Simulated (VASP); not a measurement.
```
CELL_PARAMETERS angstrom
      0.00000     2.24887     2.24887
      2.24887     0.00000     2.24887
      9.00710     9.00710    -0.01162
ATOMIC_POSITIONS crystal
  Zr 0.00000 0.00000 0.00000
  C  0.48861 0.48861 0.13354
  C  0.49671 0.49671 0.37747
  C  0.50329 0.50329 0.62253
  C  0.51139 0.51139 0.86646
  Nb 0.99262 0.99262 0.25553
  Nb 0.00000 0.00000 0.50000
  Nb 0.00738 0.00738 0.74447
```

Computed with PBEsol GGA, VASP's PBE PAW potentials (set 64) (plane waves; VASP). Settings: 520 eV cut-off, 13×13×4 Γ-centred mesh, tetrahedra with Blöchl corrections, potentials Zr_sv C Nb_sv.

Question: Tabulate the total density of states (states/eV per cell) against energy (eV; zero at the valence-band maximum or, without a gap, the Fermi level).

Answer: 
```
E (eV)  DOS (states/eV)
------  ---------------
-10.00             2.14
-9.39              0.11
-8.88              0.00
-8.28              0.00
-7.77              0.00
-7.16              0.16
-6.66              1.14
-6.05              3.06
-5.54              4.16
-4.93              2.68
-4.43              9.25
-3.82              8.71
-3.31              5.86
-2.71              3.32
-2.10              1.89
-1.59              0.97
-0.98              2.18
-0.48              2.38
0.13               2.75
0.64               2.80
1.25               4.15
1.75               3.98
```
The table stops at 1.75 eV because the run held only 40 bands, too few for the empty d states higher up. Within 2 eV below the Fermi level the largest weight inside VASP's projection spheres is Nb d, then C p.

The structure was generated: Nb3ZrC4 was put into an ordered model structure (R-3m), which need not be its known phase. It was relaxed first. The electron count is odd and the run is not spin-polarised, which forces a metal.
